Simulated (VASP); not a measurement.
All values below come from r2SCAN meta-GGA, VASP's PBE PAW potentials (set 64) (plane waves; VASP).

Input for VASP

### INCAR
```
# general
SYSTEM =ZnF2
PREC   =Accurate
ENCUT  =520
LREAL  =.FALSE.
LASPH  =.TRUE.

# electronic loop
EDIFF  =1E-6
NELM   =100
ALGO   =Normal
LMAXMIX=4
LMIXTAU=.TRUE.

# smearing
ISMEAR =0
SIGMA  =0.05

# functional
METAGGA=R2SCAN

# ions
IBRION =2
NSW    =60
ISIF   =3
EDIFFG =-0.02

# output
LWAVE  =.FALSE.
LCHARG =.FALSE.
```

File POSCAR:
```
ZnF2
1
    4.7138815112    -0.0000000000     0.0000000000
    0.0000000000     4.7138815112     0.0000000000
    0.0000000000     0.0000000000     3.1398455115
Zn F
2 4
Direct
  0.0000000000   0.0000000000   1.0000000000
  0.5000000000   0.5000000000   0.5000000000
  0.3031691144   0.3031691144   1.0000000000
  0.8031691144   0.1968308856   0.5000000000
  0.1968308856   0.8031691144   0.5000000000
  0.6968308856   0.6968308856   0.0000000000
```

### KPOINTS
```
K-points
0
gamma
 4 4 6
```

POTCAR, in this order: Zn F (PBE.64 set). Program: vasp_std.

What VASP printed:

OSZICAR:
```
       N       E                     dE             d eps       ncg     rms          rms(c)
DAV:   1     0.577420093230E+03    0.57742E+03   -0.28122E+04  1496   0.232E+03
DAV:   2     0.600057026558E+01   -0.57142E+03   -0.54774E+03  1682   0.544E+02
DAV:   3    -0.589097979995E+02   -0.64910E+02   -0.64576E+02  1712   0.197E+02
DAV:   4    -0.601938188408E+02   -0.12840E+01   -0.12829E+01  1705   0.298E+01
DAV:   5    -0.602046213814E+02   -0.10803E-01   -0.10802E-01  1719   0.264E+00    0.140E+01
DAV:   6    -0.486936855574E+02    0.11511E+02   -0.39998E+00  1893   0.455E+01    0.995E+00
DAV:   7    -0.450708462640E+02    0.36228E+01   -0.37963E+00  2032   0.214E+01    0.447E+00
DAV:   8    -0.525399152327E+02   -0.74691E+01   -0.23113E+00  1960   0.343E+01    0.150E+00
DAV:   9    -0.446615055697E+02    0.78784E+01   -0.13555E+00  1784   0.243E+01    0.128E+00
DAV:  10    -0.455619121997E+02   -0.90041E+00   -0.53054E-01  1488   0.600E+00    0.511E-01
DAV:  11    -0.455532321656E+02    0.86800E-02   -0.10427E-02  2010   0.224E+00    0.288E-01
DAV:  12    -0.456259780358E+02   -0.72746E-01   -0.11375E-02  1870   0.158E+00    0.177E-01
DAV:  13    -0.456590656965E+02   -0.33088E-01   -0.15334E-02  2055   0.255E+00    0.522E-02
DAV:  14    -0.456658738984E+02   -0.68082E-02   -0.36068E-03  1649   0.561E-01    0.656E-02
DAV:  15    -0.456657771114E+02    0.96787E-04   -0.29897E-04  1705   0.327E-01    0.113E-01
DAV:  16    -0.456663068122E+02   -0.52970E-03   -0.69633E-04  1745   0.450E-01    0.396E-02
DAV:  17    -0.456665400283E+02   -0.23322E-03   -0.99415E-05  1703   0.205E-01    0.122E-02
DAV:  18    -0.456665692806E+02   -0.29252E-04   -0.23044E-05  1740   0.392E-02    0.785E-03
DAV:  19    -0.456665831898E+02   -0.13909E-04   -0.11494E-06  1045   0.444E-02    0.101E-02
DAV:  20    -0.456665842499E+02   -0.10601E-05   -0.86134E-06  1544   0.678E-02    0.137E-02
DAV:  21    -0.456665968392E+02   -0.12589E-04   -0.52055E-06  1676   0.234E-02    0.959E-03
DAV:  22    -0.456666041095E+02   -0.72703E-05   -0.15712E-06  1046   0.300E-02    0.661E-03
DAV:  23    -0.456666053756E+02   -0.12661E-05   -0.45587E-07   856   0.575E-03    0.554E-03
DAV:  24    -0.456666087492E+02   -0.33736E-05   -0.38866E-07   835   0.699E-03    0.333E-03
DAV:  25    -0.456666114211E+02   -0.26719E-05   -0.35853E-07   800   0.884E-03    0.180E-03
DAV:  26    -0.456666120233E+02   -0.60220E-06   -0.25540E-07   793   0.538E-03
   1 F= -.45666612E+02 E0= -.45666612E+02  d E =-.456666E+02
       N       E                     dE             d eps       ncg     rms          rms(c)
DAV:   1    -0.456824285864E+02   -0.15817E-01   -0.26973E-01  1814   0.749E+00    0.959E-01
DAV:   2    -0.456691249792E+02    0.13304E-01   -0.48538E-02  1720   0.261E+00    0.303E-01
DAV:   3    -0.456675115145E+02    0.16135E-02   -0.22569E-03  1883   0.125E+00    0.157E-01
DAV:   4    -0.456661339365E+02    0.13776E-02   -0.87393E-04  2143   0.663E-01    0.229E-02
DAV:   5    -0.456669285868E+02   -0.79465E-03   -0.12910E-03  1488   0.345E-01    0.203E-02
DAV:   6    -0.456673156019E+02   -0.38702E-03   -0.10500E-04  1504   0.113E-01    0.585E-03
DAV:   7    -0.456673265778E+02   -0.10976E-04   -0.13199E-05  1636   0.542E-02    0.236E-03
DAV:   8    -0.456673259787E+02    0.59907E-06   -0.32256E-06  1192   0.290E-02
   2 F= -.45667326E+02 E0= -.45667326E+02  d E =-.713955E-03
```

**OUTCAR**
```
------------------------ aborting loop because EDIFF is reached ----------------------------------------
  FORCE on cell =-STRESS in cart. coord.  units (eV):
  Direction    XX          YY          ZZ          XY          YZ          ZX
  --------------------------------------------------------------------------------------
  Total        0.0418098      0.0418098      0.0883945      0.0000000      0.0000000      0.0000000
  in kB        0.9652062      0.9652062      2.0406457      0.0000000      0.0000000      0.0000000
  external PRESSURE =       1.3236861 kB  Pullay stress =       0.0000000 kB
  volume of cell :       69.40
      direct lattice vectors                 reciprocal lattice vectors
     4.705816841 -0.000000000  0.000000000     0.212502958  0.000000000  0.000000000
     0.000000000  4.705816841  0.000000000     0.000000000  0.212502958  0.000000000
     0.000000000  0.000000000  3.133994812     0.000000000  0.000000000  0.319081575
 POSITION                                       TOTAL-FORCE (eV/Angst)
 -----------------------------------------------------------------------------------
      4.70582      4.70582      0.00000         0.000000     -0.000000      0.000000
      2.35291      2.35291      1.56700         0.000000     -0.000000      0.000000
      1.42676      1.42676      3.13399        -0.004405     -0.004405     -0.000000
      3.77967      0.92614      1.56700        -0.004405      0.004405      0.000000
      0.92614      3.77967      1.56700         0.004405     -0.004405      0.000000
      3.27905      3.27905      0.00000         0.004405      0.004405      0.000000
 -----------------------------------------------------------------------------------
    total drift:                                0.000000      0.000000      0.000000
  FREE ENERGIE OF THE ION-ELECTRON SYSTEM (eV)
  ---------------------------------------------------
  free  energy   TOTEN  =       -45.6673259787 eV

  energy  without entropy=      -45.6673259787  energy(sigma->0) =      -45.66732598

 reached required accuracy - stopping structural energy minimisation
```
(Selected blocks of OUTCAR.)

CONTCAR:
```
ZnF2
   1.00000000000000
     4.7058168409678789   -0.0000000000000000    0.0000000000000000
     0.0000000000000000    4.7058168409678789    0.0000000000000000
     0.0000000000000000    0.0000000000000000    3.1339948122672405
  Zn              F
     2     4
Direct
     1.0000000000000000    1.0000000000000000    0.0000000000000000
     0.5000000000000000    0.5000000000000000    0.5000000000000000
     0.3031916118418471    0.3031916118418471    1.0000000000000000
     0.8031916118418471    0.1968083881581529    0.5000000000000000
     0.1968083881581529    0.8031916118418471    0.5000000000000000
     0.6968083881581529    0.6968083881581529    0.0000000000000000
```

The compound is ZnF2 in the rutile structure. This run relaxes it. Symmetry was kept, so distortions that lower it aren't found. The start is the result of an earlier pass.
